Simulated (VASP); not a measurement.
# Na3Ca5H3Se5 (an interface model) in VASP: notebook

Runs on Na3Ca5H3Se5 (an interface model). Level: PBE. Tasks: single point.

All numbers are computed with VASP 6.6.1; they aren't measurements. Logs are shortened: lines on timing, memory, paths and dates and some standing lists are left out, and cuts for length are marked.

## (1) The crystal as given

The cell holds a interface, 16 atoms: a = 3.701 Å, b = 3.847 Å, c = 28.340 Å, α = 91.06°, β = 90.38°, γ = 61.60°.

The cell was built by a generator and needn't be a form met in nature.

## (2) Single point, PBE

INCAR

```
PREC = Accurate ; ENCUT = 520
EDIFF = 1E-6 ; ISMEAR = 1
SIGMA = 0.15 ; LREAL = Auto
LASPH = T ; NELM = 100
ALGO = Fast ; ISIF = 2
LWAVE = F ; LCHARG = F
GGA = PE ; NBANDS = 66
```

KPOINTS

```
Automatic mesh
0
Gamma
  4 4 1
```

POSCAR

```
Na3Ca5H3Se5
1.0
   -3.7006140000     -0.0116070000      0.0127600000
   -1.8402550000      3.3778100000      0.0358020000
    0.0926430000     -0.2466630000    -28.3387100000
Na H Ca Se
3 3 5 5
Direct
    0.2161722051      0.6966743856      0.9787831801
    0.7428615793      0.4089803165      0.8978663541
    0.5454037743      0.0441306820      0.8049669275
    0.5071921669      0.0748998441      0.9459564792
    0.1978129201      0.6677007562      0.8506516039
    0.8500790507      0.3849729957      0.7801120027
    0.2319127057      0.7862954412      0.6439830591
    0.8717119309      0.4198996557      0.4906017349
    0.5809692011      0.0209844405      0.3345582580
    0.2623462757      0.6817707138      0.1969524475
    0.8551753995      0.3737717468      0.0565221499
    0.9631031918      0.3233774393      0.7215667105
    0.5258327387      0.1222523391      0.5543589141
    0.2278857553      0.7521517353      0.4233046020
    0.8517309407      0.3876222487      0.2649333981
    0.5994983433      0.0271251911      0.1235952072
```

Potentials or basis: VASP PAW PBE potentials, release 64 (Na_pv, H, Ca_sv, Se).

Run with:

```console
cat potpaw_PBE.64/Na_pv/POTCAR potpaw_PBE.64/H/POTCAR potpaw_PBE.64/Ca_sv/POTCAR potpaw_PBE.64/Se/POTCAR > POTCAR
mpirun -np 1 vasp_std > vasp.out
```

OUTCAR:

```text
PREC = Accurate
   ENCUT = 520
   EDIFF = 1E-6
   ISMEAR = 1
   LREAL = Auto
   LASPH = T
   NELM = 100
   ISIF = 2
   GGA = PE

 ion  position               nearest neighbor table
   1  0.216  0.697  0.979-
   2  0.743  0.409  0.898-
   3  0.545  0.044  0.805-
   4  0.507  0.075  0.946-
   5  0.198  0.668  0.851-
   6  0.850  0.385  0.780-  12 1.70
   7  0.232  0.786  0.644-  12 2.83
   8  0.872  0.420  0.491-  13 2.78  13 2.80  14 2.84  14 2.93  14 2.96  13 2.96
   9  0.581  0.021  0.335-  15 2.89  15 2.89
  10  0.262  0.682  0.197-  15 2.73
  11  0.855  0.374  0.057-  16 2.76  16 2.90
  12  0.963  0.323  0.722-   6 1.70   7 2.83
  13  0.526  0.122  0.554-   8 2.78   8 2.80   8 2.96
  14  0.228  0.752  0.423-   8 2.84   8 2.93   8 2.96
  15  0.852  0.388  0.265-  10 2.73   9 2.89   9 2.89
  16  0.599  0.027  0.124-  11 2.76  11 2.90

  LATTYP: Found a triclinic cell.
 ALAT       =     3.7006542012
 B/A-ratio  =     1.0448079929
 C/A-ratio  =     7.8306131458
 COS(alpha) =     0.0019108174
 COS(beta)  =     0.1843041199
 COS(gamma) =     0.4838751263

  Lattice vectors:

 A1 = (   3.7006140000,   0.0116070000,  -0.0127600000)
 A2 = (   1.8603590000,   3.3894170000,   0.0230420000)
 A3 = (   5.4482260000,  -3.1195400000,  28.2901480000)

Analysis of symmetry for initial positions (statically):
=====================================================================
 Subroutine PRICEL returns:
 Original cell was already a primitive cell.

 Routine SETGRP: Setting up the symmetry group for a
 triclinic supercell.

 Subroutine GETGRP returns: Found  1 space group operations
 (whereof  1 operations were pure point group operations)
 out of a pool of  2 trial point group operations.

The static configuration has the point symmetry C_1 .

Analysis of symmetry for dynamics (positions and initial velocities):
=====================================================================
 Subroutine PRICEL returns:
 Original cell was already a primitive cell.

 Routine SETGRP: Setting up the symmetry group for a
 triclinic supercell.

 Subroutine GETGRP returns: Found  1 space group operations
 (whereof  1 operations were pure point group operations)
 out of a pool of  2 trial point group operations.

The dynamic configuration has the point symmetry C_1 .

 Subroutine INISYM returns: Found  1 space group operations
 (whereof  1 operations are pure point group operations),
 and found     1 'primitive' translations

----------------------------------------------------------------------------------------

                                     Primitive cell

  volume of cell :     354.8074

  direct lattice vectors                    reciprocal lattice vectors
    -3.700614000 -0.011607000  0.012760000    -0.269763075 -0.146973061  0.000397377
    -1.840255000  3.377810000  0.035802000    -0.000935930  0.295567207 -0.002575707
     0.092643000 -0.246663000-28.338710000    -0.000122648  0.000307231 -0.035290496

  length of vectors
     3.700654201  3.846741562 28.339934895     0.307202466  0.295579911  0.035292047

  position of ions in fractional coordinates (direct lattice)
     0.216172205  0.696674386  0.978783180
     0.742861579  0.408980316  0.897866354
     0.545403774  0.044130682  0.804966927
     0.507192167  0.074899844  0.945956479
     0.197812920  0.667700756  0.850651604
     0.850079051  0.384972996  0.780112003
[... 8 lines left out ...]
     0.851730941  0.387622249  0.264933398
     0.599498343  0.027125191  0.123595207

  ion indices of the primitive-cell ions
   primitive index   ion index
                 1           1
                 2           2
                 3           3
                 4           4
                 5           5
                 6           6
[... 8 lines left out ...]
                15          15
                16          16

----------------------------------------------------------------------------------------

 KPOINTS: Automatic mesh

Automatic generation of k-mesh.
 Grid dimensions read from file:
 generate k-points for:    4    4    1

 Generating k-lattice:

  Cartesian coordinates                     Fractional coordinates (reciprocal lattice)
    -0.067440769 -0.036743265  0.000099344     0.250000000 -0.000000000 -0.000000000
    -0.000233982  0.073891802 -0.000643927    -0.000000000  0.250000000  0.000000000
    -0.000122648  0.000307231 -0.035290496    -0.000000000  0.000000000  1.000000000

  Length of vectors
     0.076800617  0.073894978  0.035292047

  Shift w.r.t. Gamma in fractional coordinates (k-lattice)
     0.000000000  0.000000000  0.000000000

 Subroutine IBZKPT returns following result:
 ===========================================

 Found     10 irreducible k-points:

 Following reciprocal coordinates:
            Coordinates               Weight
  0.000000  0.000000  0.000000      1.000000
  0.250000 -0.000000  0.000000      2.000000
  0.500000 -0.000000  0.000000      1.000000
[... 93 lines left out ...]

 k-point     2 :       0.2500   -0.0000    0.0000
  band No.  band energies     occupation
      1     -38.9446      2.00000
      2     -38.7327      2.00000
      3     -38.3893      2.00000
      4     -38.3419      2.00000
      5     -36.9185      2.00000
      6     -22.0490      2.00000
[... 56 lines left out ...]
     63       6.1232      0.00000
     64       6.2228      0.00000

 k-point     3 :       0.5000   -0.0000    0.0000
  band No.  band energies     occupation
      1     -38.9369      2.00000
      2     -38.7252      2.00000
      3     -38.3808      2.00000
      4     -38.3338      2.00000
      5     -36.9095      2.00000
      6     -22.0501      2.00000
[... 56 lines left out ...]
     63       5.9818     -0.00000
     64       6.1453      0.00000

 k-point     4 :      -0.0000    0.2500   -0.0000
  band No.  band energies     occupation
      1     -38.9465      2.00000
      2     -38.7345      2.00000
      3     -38.3914      2.00000
      4     -38.3438      2.00000
      5     -36.9208      2.00000
      6     -22.0496      2.00000
[... 56 lines left out ...]
     63       6.0958      0.00000
     64       6.2445      0.00000

 k-point     5 :       0.2500    0.2500   -0.0000
  band No.  band energies     occupation
      1     -38.9444      2.00000
      2     -38.7325      2.00000
      3     -38.3892      2.00000
      4     -38.3415      2.00000
      5     -36.9184      2.00000
      6     -22.0474      2.00000
[... 56 lines left out ...]
     63       6.1332      0.00000
     64       6.1582      0.00000

 k-point     6 :       0.5000    0.2500   -0.0000
  band No.  band energies     occupation
      1     -38.9366      2.00000
      2     -38.7250      2.00000
      3     -38.3808      2.00000
      4     -38.3334      2.00000
      5     -36.9093      2.00000
      6     -22.0477      2.00000
[... 56 lines left out ...]
     63       5.9703     -0.00000
     64       6.0697      0.00000

 k-point     7 :      -0.2500    0.2500   -0.0000
  band No.  band energies     occupation
      1     -38.9387      2.00000
      2     -38.7270      2.00000
      3     -38.3830      2.00000
      4     -38.3357      2.00000
      5     -36.9118      2.00000
      6     -22.0499      2.00000
[... 56 lines left out ...]
     63       5.8676     -0.00000
     64       6.0831      0.00000

 k-point     8 :      -0.0000    0.5000   -0.0000
  band No.  band energies     occupation
      1     -38.9406      2.00000
      2     -38.7288      2.00000
      3     -38.3851      2.00000
      4     -38.3376      2.00000
      5     -36.9140      2.00000
      6     -22.0507      2.00000
[... 56 lines left out ...]
     63       6.0143     -0.00000
     64       6.2081      0.00000

 k-point     9 :       0.2500    0.5000   -0.0000
  band No.  band energies     occupation
      1     -38.9385      2.00000
      2     -38.7268      2.00000
      3     -38.3829      2.00000
      4     -38.3353      2.00000
      5     -36.9116      2.00000
      6     -22.0480      2.00000
[... 56 lines left out ...]
     63       5.8524     -0.00000
     64       6.0827      0.00000

 k-point    10 :       0.5000    0.5000   -0.0000
  band No.  band energies     occupation
      1     -38.9363      2.00000
      2     -38.7247      2.00000
      3     -38.3807      2.00000
      4     -38.3331      2.00000
      5     -36.9092      2.00000
      6     -22.0458      2.00000
[... 56 lines left out ...]
     63       6.1225      0.00000
     64       6.2216      0.00000
 [bands above 64 left out]

------------------------ aborting loop because EDIFF is reached ----------------------------------------

  FORCE on cell =-STRESS in cart. coord.  units (eV):
  Direction    XX          YY          ZZ          XY          YZ          ZX
  --------------------------------------------------------------------------------------
  -------------------------------------------------------------------------------------
  Total       16.7616794     11.1949169    -13.0244112     -0.1287334      0.3016783      0.3847987
  in kB       75.6894569     50.5520456    -58.8133557     -0.5813117      1.3622660      1.7376066
  external PRESSURE =      22.4760489 kB  Pullay stress =       0.0000000 kB

 VOLUME and BASIS-vectors are now :
 -----------------------------------------------------------------------------
  energy-cutoff  :      520.00
  volume of cell :      354.81
      direct lattice vectors                 reciprocal lattice vectors
    -3.700614000 -0.011607000  0.012760000    -0.269763075 -0.146973061  0.000397377
    -1.840255000  3.377810000  0.035802000    -0.000935930  0.295567207 -0.002575707
     0.092643000 -0.246663000-28.338710000    -0.000122648  0.000307231 -0.035290496

 POSITION                                       TOTAL-FORCE (eV/Angst)
 -----------------------------------------------------------------------------------
     -1.99135      2.10930    -27.70975         0.214839      0.292218      0.940798
     -3.41849      1.15137    -25.42025        -0.387137     -0.098956      0.262820
     -2.02497     -0.05582    -22.80318         0.119865     -0.144849      0.262963
     -1.92712      0.01378    -26.79803         0.029787     -0.085580      0.310366
     -1.88196      2.04325    -24.07994         0.079191      0.102550     -0.055994
     -3.78199      1.09807    -22.08274        -0.088761     -0.056891      1.073510
[... 8 lines left out ...]
     -3.84071      1.23408     -7.48312        -0.655788     -0.422408     -0.666338
     -2.25698      0.05418     -3.49391         0.415623     -0.089322     -0.905540
 -----------------------------------------------------------------------------------
    total drift:                                0.006928      0.004294      0.004613

  FREE ENERGIE OF THE ION-ELECTRON SYSTEM (eV)
  ---------------------------------------------------
  free  energy   TOTEN  =       -53.5756694164 eV

  energy  without entropy=      -53.5576392480  energy(sigma->0) =      -53.56965936
```

Run time: 8.8 min. Hardware: 1 thread of Intel Xeon Platinum 8488C (Sapphire Rapids), shared host; peak memory 0.51 GiB.

Results:

```
Free energy            : -53.5757 eV
Pressure               : 2.2 GPa
Largest force          : 1.808 eV/Å
Band gap on the k mesh : none (metal or under the smearing width)
```

Forces on the atoms (eV/Å):
```
Na   0.215  0.292  0.941
Na  -0.387 -0.099  0.263
Na   0.120 -0.145  0.263
H    0.030 -0.086  0.310
H    0.079  0.103 -0.056
H   -0.089 -0.057  1.074
Ca   0.057 -0.421  0.517
Ca  -0.181  0.252  0.234
Ca   0.155  0.139 -1.100
Ca   0.398  0.324  0.926
Ca  -0.389 -0.085 -1.764
Se   0.050  0.600 -0.159
Se   0.000 -0.349 -1.486
Se   0.182  0.045  1.609
Se  -0.656 -0.422 -0.666
Se   0.416 -0.089 -0.906
```

Stress tensor (GPa, compression positive):
```
 7.57 -0.06  0.17
-0.06  5.06  0.14
 0.17  0.14 -5.88
```

Caveat: the k mesh is coarse (spacing up to 0.48 Å⁻¹), so the values aren't converged.

## (3) Single point, PBE

INCAR

```
PREC = Accurate ; ENCUT = 520
EDIFF = 1E-7 ; ISMEAR = 1
SIGMA = 0.15 ; LREAL = Auto
LASPH = True ; NELM = 100
ALGO = Fast ; ISIF = 2
LWAVE = False ; LCHARG = False
GGA = PE ; NBANDS = 66
```

KPOINTS

```
regular mesh
0
Gamma
  4 4 1
```

POSCAR

```
Na3Ca5H3Se5
1.0
   -3.7006140000     -0.0116070000      0.0127600000
   -1.8402550000      3.3778100000      0.0358020000
    0.0926430000     -0.2466630000    -28.3387100000
Na H Ca Se
3 3 5 5
Direct
    0.2047854575      0.7029073253      0.9773717488
    0.7341562686      0.4111908324      0.8979626203
    0.5500934810      0.0455937115      0.8057672187
    0.4834689688      0.1048858479      0.9457999036
    0.2374528543      0.6371747279      0.8472128064
    0.7807354711      0.4320021487      0.7933219870
    0.2324068136      0.7890592312      0.6441404499
    0.8749351257      0.4158090167      0.4908497940
    0.5848840438      0.0240279130      0.3347319044
    0.2573331432      0.6902862168      0.1964454345
    0.8445121314      0.3802463308      0.0581871071
    0.9665351320      0.3203342601      0.7214162393
    0.5207308110      0.1255963272      0.5547747630
    0.2317522698      0.7473410546      0.4234082096
    0.8540424288      0.3850956237      0.2642349202
    0.6042388452      0.0222050043      0.1230702834
```

Potentials or basis: VASP PAW PBE potentials, release 64 (Na_pv, H, Ca_sv, Se).

Run with:

```console
cat potpaw_PBE.64/Na_pv/POTCAR potpaw_PBE.64/H/POTCAR potpaw_PBE.64/Ca_sv/POTCAR potpaw_PBE.64/Se/POTCAR > POTCAR
mpirun -np 1 vasp_std > vasp.out
```

Run time: 12 min. Hardware: 1 thread of Intel Xeon Platinum 8488C (Sapphire Rapids), shared host; peak memory 0.52 GiB.

The run converged. Its results:

- Free energy: -53.1807 eV
- Pressure: 2.1 GPa
- Largest force: 1.621 eV/Å
- Band gap on the k mesh: none (metal or under the smearing width)

Forces on the atoms (eV/Å):
```
Na   0.207  0.378  0.727
Na  -0.479 -0.104  0.570
Na   0.310 -0.109  0.358
H    0.051 -0.212  0.246
H    0.201  0.188 -0.270
H   -0.169 -0.086  0.490
Ca   0.070 -0.423  0.328
Ca  -0.137  0.281  0.250
Ca   0.170  0.093 -1.055
Ca   0.346  0.229  0.770
Ca  -0.481 -0.104 -1.264
Se  -0.111  0.539  0.540
Se  -0.056 -0.384 -1.489
Se   0.179  0.053  1.611
Se  -0.627 -0.329 -0.679
Se   0.527 -0.010 -1.133
```

Stress tensor (GPa, compression positive):
```
 7.05 -0.24 -0.03
-0.24  5.13  0.14
-0.03  0.14 -5.95
```

Levels at points of the mesh, in eV from the Fermi level:
```
           k point  band 49  band 50  band 51  band 52  band 53  band 54  band 55  band 56
(0.00, 0.00, 0.00)    -0.31    -0.03     0.10     0.21     0.36     0.37     1.58     1.67
(0.50, 0.00, 0.00)    -1.06    -0.92    -0.78    -0.43    -0.05     0.28     0.84     1.08
(0.00, 0.50, 0.00)    -0.77    -0.53    -0.39    -0.29     0.18     0.21     0.72     1.01
(0.50, 0.50, 0.00)    -1.18    -1.06    -0.80    -0.07    -0.06     0.31     0.77     0.99
```

Caveat: the k mesh is coarse (spacing up to 0.48 Å⁻¹), so the values aren't converged.

## (4) Single point, PBE

INCAR

```
SYSTEM = Na3Ca5H3Se5
PREC = Accurate
ENCUT = 520
EDIFF = 1E-7
ISMEAR = 1
SIGMA = 0.15
LREAL = Auto
LASPH = .True.
NELM = 100
ALGO = Fast
ISIF = 2
LWAVE = .False.
LCHARG = .False.
GGA = PE
NBANDS = 66
```

KPOINTS

```
Automatic mesh
0
Gamma
  4 4 1
  0 0 0
```

POSCAR

```
Na3Ca5H3Se5
1.0
   -3.7006140000     -0.0116070000      0.0127600000
   -1.8402550000      3.3778100000      0.0358020000
    0.0926430000     -0.2466630000    -28.3387100000
Na H Ca Se
3 3 5 5
Direct
    0.1926626563      0.7098629748      0.9757889082
    0.7264146916      0.4131897462      0.8979294072
    0.5543595419      0.0468417829      0.8064776293
    0.4622739718      0.1253914658      0.9442678189
    0.2647161474      0.6157316177      0.8451849502
    0.7215907616      0.4737037126      0.8035523508
    0.2330711780      0.7913458820      0.6442546169
    0.8781426862      0.4120318411      0.4910654248
    0.5885710970      0.0271866237      0.3350470259
    0.2518399299      0.6990495833      0.1958362907
    0.8343996186      0.3866171720      0.0600271363
    0.9698470838      0.3176030237      0.7212336437
    0.5157632185      0.1287290212      0.5552908687
    0.2355125029      0.7425521723      0.4234018060
    0.8567758919      0.3823845913      0.2635818848
    0.6087027986      0.0172856709      0.1226227626
```

Run with:

```console
cat potpaw_PBE.64/Na_pv/POTCAR potpaw_PBE.64/H/POTCAR potpaw_PBE.64/Ca_sv/POTCAR potpaw_PBE.64/Se/POTCAR > POTCAR
mpirun -np 1 vasp_std > vasp.out
```

Run time: 13 min. Hardware: 1 thread of Intel Xeon Platinum 8488C (Sapphire Rapids), shared host; peak memory 0.51 GiB.

It converged, with:

```
Free energy            : -53.0753 eV
Pressure               : 2.2 GPa
Largest force          : 1.627 eV/Å
Band gap on the k mesh : none (metal or under the smearing width)
```

Forces on the atoms (eV/Å):
```
Na   0.201  0.426  0.475
Na  -0.564 -0.095  0.587
Na   0.311 -0.029  0.609
H    0.090 -0.301  0.282
H    0.245  0.338 -0.208
H   -0.239 -0.240 -0.132
Ca   0.042 -0.425  0.248
Ca  -0.083  0.299  0.243
Ca   0.178  0.051 -1.007
Ca   0.280  0.121  0.558
Ca  -0.587 -0.130 -0.706
Se  -0.007  0.479  0.887
Se  -0.114 -0.405 -1.414
Se   0.173  0.062  1.617
Se  -0.590 -0.236 -0.642
Se   0.665  0.085 -1.398
```

Stress tensor (GPa, compression positive):
```
 6.77 -0.48  0.00
-0.48  5.47  0.03
 0.00  0.03 -5.57
```

Levels at points of the mesh, in eV from the Fermi level:
```tsv
k point	band 49	band 50	band 51	band 52	band 53	band 54	band 55	band 56
(0.00, 0.00, 0.00)	-0.24	0.05	0.25	0.28	0.34	0.49	1.56	1.59
(0.50, 0.00, 0.00)	-1.05	-0.83	-0.80	-0.56	-0.03	0.25	0.79	1.07
(0.00, 0.50, 0.00)	-0.77	-0.41	-0.35	-0.22	0.16	0.29	0.72	1.14
(0.50, 0.50, 0.00)	-1.17	-0.89	-0.77	-0.24	-0.05	0.27	0.76	0.96
```

Caveat: the k mesh is coarse (spacing up to 0.48 Å⁻¹), so the values aren't converged.
